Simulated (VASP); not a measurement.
Set up this calculation in VASP 6.6.1, as the native input.

* Task: relaxation of cell and atoms
* Functional: PBE
* Potentials or basis: VASP PAW PBE potentials, release 64 (Si, P)
* Cutoff: 520 eV
* k mesh: 4 × 4 × 4
* Occupations: gaussian, width 0.03 eV
* Spin: no spin polarisation
* Further INCAR settings: ALGO = Normal; EDIFF = 1e-06; IBRION = 2; EDIFFG = -0.01; NSW = 90; ISIF = 3

The structure of Si3P4 lies in POSCAR:

```
Si3P4
1.0
    7.2760000000      0.0000000000      0.0000000000
    0.0000000000      6.2540000000      0.0000000000
    0.0000000000      0.0000000000      5.9920000000
Si P
6 8
Direct
    0.0000000000      0.1754077400      0.5095126800
    0.2489004900      0.6637352100      0.5105140200
    0.7510995100      0.6637352100      0.5105140200
    0.5000000000      0.8245922600      0.0095126800
    0.2510995100      0.3362647900      0.0105140200
    0.7489004900      0.3362647900      0.0105140200
    0.0000000000      0.8391429500      0.3619826400
    0.5000000000      0.8509753800      0.3910213600
    0.7322704800      0.3210745100      0.3928571400
    0.2677295200      0.3210745100      0.3928571400
    0.5000000000      0.1608570500      0.8619826400
    0.0000000000      0.1490246200      0.8910213600
    0.7677295200      0.6789254900      0.8928571400
    0.2322704800      0.6789254900      0.8928571400
```

The cell was built by a generator and needn't be a form met in nature.

The input as run:

INCAR

```
SYSTEM = Si3P4
PREC = Accurate
ENCUT = 520
EDIFF = 1E-6
ISMEAR = 0
SIGMA = 0.03
LREAL = .False.
LASPH = .True.
NELM = 120
ALGO = Normal
ISIF = 3
LWAVE = .False.
LCHARG = .False.
GGA = PE
IBRION = 2
NSW = 90
EDIFFG = -0.01
KPAR = 8
```

KPOINTS

```
regular mesh
0
Gamma
  4 4 4
  0 0 0
```

Potentials or basis: VASP PAW PBE potentials, release 64 (Si, P).

The run is started by

```sh
$ cat potpaw_PBE.64/Si/POTCAR potpaw_PBE.64/P/POTCAR > POTCAR
$ mpirun -np 8 vasp_std > vasp.out
```

Results of the run:

- Relaxed volume: 19.35 Å³/atom
- Relaxed cell: a = 7.211 Å, b = 6.271 Å, c = 5.989 Å, α = 90.00°, β = 90.00°, γ = 90.00°
- Space group after relaxing (to 0.05 Å): Pmn2_1 (No. 31)
- Energy gained by relaxing: 0.8 meV/atom
- Ionic steps: 10
- Pressure after relaxing: 0.0 GPa
- Largest force after relaxing: 0.007 eV/Å
- Band gap on the k mesh: 0.46 eV, indirect (least direct gap 0.71 eV)

It took 4.3 min on 8 MPI ranks on Intel(R) Xeon(R) Platinum 8259CL CPU @ 2.50GHz (Skylake/Cascade Lake) (shared host), peak memory 0.53 GiB a rank.
